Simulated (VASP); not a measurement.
These are PBE GGA, VASP's PBE PAW potentials (set 64) (plane waves; VASP) values and carry that method's errors.

VASP ran on this input.

### INCAR
```
# general
SYSTEM  = FeCo
PREC    = Accurate
ENCUT   = 400
LREAL   = .False.
LASPH   = .True.

# electronic loop
EDIFF   = 1E-6
NELM    = 100
ALGO    = Normal
LMAXMIX = 4

# smearing
ISMEAR  = 0
SIGMA   = 0.05

# functional
GGA     = PE

# spin
ISPIN   = 2

# ions
ISIF    = 2

# output
LWAVE   = .False.
LCHARG  = .False.
LORBIT  = 11
```

POSCAR:
```
FeCo
5.678060
  1.0000000000   0.0000000000   0.0000000000
  0.0000000000   0.5000000000   0.0000000000
  0.0000000000   0.0000000000   0.5000000000
Fe Co
2 2
Cart
  0.0000000000   0.0000000000   0.0000000000
  0.5000000000   0.0000000000   0.0000000000
  0.2500000000   0.2500000000   0.2500000000
  0.7500000000   0.2500000000   0.2500000000
```

### KPOINTS
```
Regular mesh
0
G
  7 14 14
0 0 0
```

POTCAR, in this order: Fe Co (PBE.64 set). Program: vasp_std. The INCAR's line for the spin-polarised start is left out here.

The resulting files:

**OSZICAR**
```
       N       E                     dE             d eps       ncg     rms          rms(c)
DAV:   1     0.209428259108E+03    0.20943E+03   -0.13077E+04 12168   0.177E+03
DAV:   2    -0.169512203066E+02   -0.22638E+03   -0.21923E+03 12171   0.377E+02
DAV:   3    -0.332085588030E+02   -0.16257E+02   -0.15029E+02 16610   0.122E+02
DAV:   4    -0.342433948618E+02   -0.10348E+01   -0.96790E+00 16865   0.299E+01
DAV:   5    -0.342863058225E+02   -0.42911E-01   -0.42400E-01 16600   0.509E+00    0.211E+01
DAV:   6    -0.302593644889E+02    0.40269E+01   -0.53471E+01 14627   0.105E+02    0.128E+01
DAV:   7    -0.298839601503E+02    0.37540E+00   -0.42575E+00 13879   0.311E+01    0.673E+00
DAV:   8    -0.300347743573E+02   -0.15081E+00   -0.11263E+00 20614   0.264E+01    0.641E+00
DAV:   9    -0.300262773135E+02    0.84970E-02   -0.20422E+00 22392   0.318E+01    0.615E+00
DAV:  10    -0.298788146190E+02    0.14746E+00   -0.45336E-01 23254   0.198E+01    0.132E+00
DAV:  11    -0.298795683099E+02   -0.75369E-03   -0.10310E-01 21979   0.564E+00    0.739E-01
DAV:  12    -0.298784261285E+02    0.11422E-02   -0.14575E-02 18938   0.254E+00    0.236E-01
DAV:  13    -0.298786411033E+02   -0.21497E-03   -0.17296E-03 19285   0.529E-01    0.264E-01
DAV:  14    -0.298785188946E+02    0.12221E-03   -0.14160E-03 22283   0.103E+00    0.463E-02
DAV:  15    -0.298785439519E+02   -0.25057E-04   -0.17600E-04 17391   0.166E-01    0.269E-02
DAV:  16    -0.298785533266E+02   -0.93747E-05   -0.39909E-05 23117   0.126E-01    0.153E-02
DAV:  17    -0.298785537343E+02   -0.40769E-06   -0.20225E-05 19828   0.769E-02    0.112E-02
DAV:  18    -0.298785542999E+02   -0.56554E-06   -0.84049E-06 15782   0.679E-02
   1 F= -.29878554E+02 E0= -.29875913E+02  d E =-.528319E-02  mag=     0.0000
```

OUTCAR:
```
------------------------ aborting loop because EDIFF is reached ----------------------------------------
  FORCE on cell =-STRESS in cart. coord.  units (eV):
  Direction    XX          YY          ZZ          XY          YZ          ZX
  --------------------------------------------------------------------------------------
  Total       -2.0933529      0.1864463      0.1864463     -0.0000000      0.0000000      0.0000000
  in kB      -73.2846619      6.5271611      6.5271611     -0.0000000      0.0000000      0.0000000
  external PRESSURE =     -20.0767799 kB  Pullay stress =       0.0000000 kB
  volume of cell :       45.77
      direct lattice vectors                 reciprocal lattice vectors
     5.678060000  0.000000000  0.000000000     0.176116490  0.000000000  0.000000000
     0.000000000  2.839030000  0.000000000     0.000000000  0.352232981  0.000000000
     0.000000000  0.000000000  2.839030000     0.000000000  0.000000000  0.352232981
  FREE ENERGIE OF THE ION-ELECTRON SYSTEM (eV)
  ---------------------------------------------------
  free  energy   TOTEN  =       -29.8785542999 eV

  energy  without entropy=      -29.8732711148  energy(sigma->0) =      -29.87591271

 total charge

# of ion       s       p       d       tot
------------------------------------------
    1        0.485   0.531   6.119   7.135
    2        0.485   0.531   6.119   7.135
    3        0.479   0.506   7.294   8.279
    4        0.479   0.506   7.294   8.279
--------------------------------------------------
tot          1.929   2.075  26.826  30.830

 magnetization (x)

# of ion       s       p       d       tot
------------------------------------------
    1        0.022   0.004   2.787   2.813
    2       -0.022  -0.004  -2.787  -2.813
    3        0.008  -0.005   0.889   0.893
    4       -0.008   0.005  -0.889  -0.893
--------------------------------------------------
tot          0.000   0.000   0.000   0.000
```
(Selected blocks of OUTCAR.)

The run starts from an antiferromagnetic order, with moments of 2.8, -2.8, 1.8 and -1.8 μB on the four atoms in turn, and stays antiferromagnetic. FeCo is a ferromagnet, so this isn't its magnetic ground state.

The structure comes from a computed database's FeCo entry (Pm-3m); how it stands against other phases isn't given here. It was relaxed first, but the cell is held fixed in this run and is under stress in this magnetic order.
